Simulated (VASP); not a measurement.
Computed with PBE GGA, VASP's PBE PAW potentials (set 64) (plane waves; VASP).

VASP ran on this input.

**KPOINTS**
```
Automatic mesh
0
Gamma
6 6 1
0 0 0
```

POSCAR:
```
Cu3Au(111) slab
1
    5.3459400084     0.0000000000     0.0000000000
   -2.6729695002     4.6297194613     0.0000000000
    0.0000000000     0.0000000000    30.3978974410
Cu Au
21 7
Direct
  0.5000000000   0.5000000000   0.2846100000
  0.5000000000   1.0000000000   0.2846100000
  0.0000000000   0.5000000000   0.2846100000
  0.8333330000   0.1666670000   0.3564060000
  0.8333330000   0.6666670000   0.3564060000
  0.3333330000   0.1666670000   0.3564060000
  0.1666670000   0.8333330000   0.4282030000
  0.1666670000   0.3333330000   0.4282030000
  0.6666670000   0.8333330000   0.4282030000
  0.5000000000   0.5000000000   0.5000000000
  0.5000000000   0.0000000000   0.5000000000
  0.0000000000   0.5000000000   0.5000000000
  0.8333330000   0.1666670000   0.5717970000
  0.8333330000   0.6666670000   0.5717970000
  0.3333330000   0.1666670000   0.5717970000
  0.1666670000   0.8333330000   0.6435940000
  0.1666670000   0.3333330000   0.6435940000
  0.6666670000   0.8333330000   0.6435940000
  0.5000000000   0.5000000000   0.7153900000
  0.5000000000   0.0000000000   0.7153900000
  1.0000000000   0.5000000000   0.7153900000
  0.0000000000   0.0000000000   0.2846100000
  0.3333330000   0.6666670000   0.3564060000
  0.6666670000   0.3333330000   0.4282030000
  0.0000000000   0.0000000000   0.5000000000
  0.3333330000   0.6666670000   0.5717970000
  0.6666670000   0.3333330000   0.6435940000
  0.0000000000   0.0000000000   0.7153900000
```

**INCAR**
```
# general
SYSTEM   =  Cu3Au(111) slab
PREC     =  Normal
ENCUT    =  400
LREAL    =  Auto
LASPH    =  .TRUE.

# electronic loop
EDIFF    =  1E-5   # SCF stop (eV)
NELM     =  100
NELMIN   =  4
ALGO     =  Normal
LMAXMIX  =  6   # l cut-off of mixed one-centre charges

# smearing
ISMEAR   =  1   # Methfessel-Paxton
SIGMA    =  0.1   # width (eV)

# functional
GGA      =  PE

# ions
IBRION   =  2
NSW      =  50   # most ionic steps
ISIF     =  2   # forces and stress, cell fixed
EDIFFG   =  -0.03

# output
LWAVE    =  .TRUE.
LCHARG   =  .FALSE.

# other
LDIPOL   =  .TRUE.
IDIPOL   =  3
DIPOL    =  0.5 0.5 0.5
```

POTCAR, in this order: Cu Au (PBE.64 set). Program: vasp_std.

What will the output report for the number of irreducible k-points (NKPTS), largest plane-wave count, number of space-group operations, FFT grid (NGX, NGY, NGZ)?

| Property | Result |
|---|---|
| number of irreducible k-points (NKPTS) | 7 |
| largest plane-wave count | 13687 |
| number of space-group operations | 12 |
| FFT grid (NGX, NGY, NGZ) | 28 × 28 × 150 |

The cell is a thin slab with vacuum, built from Cu3Au (L1_2): (111) face.
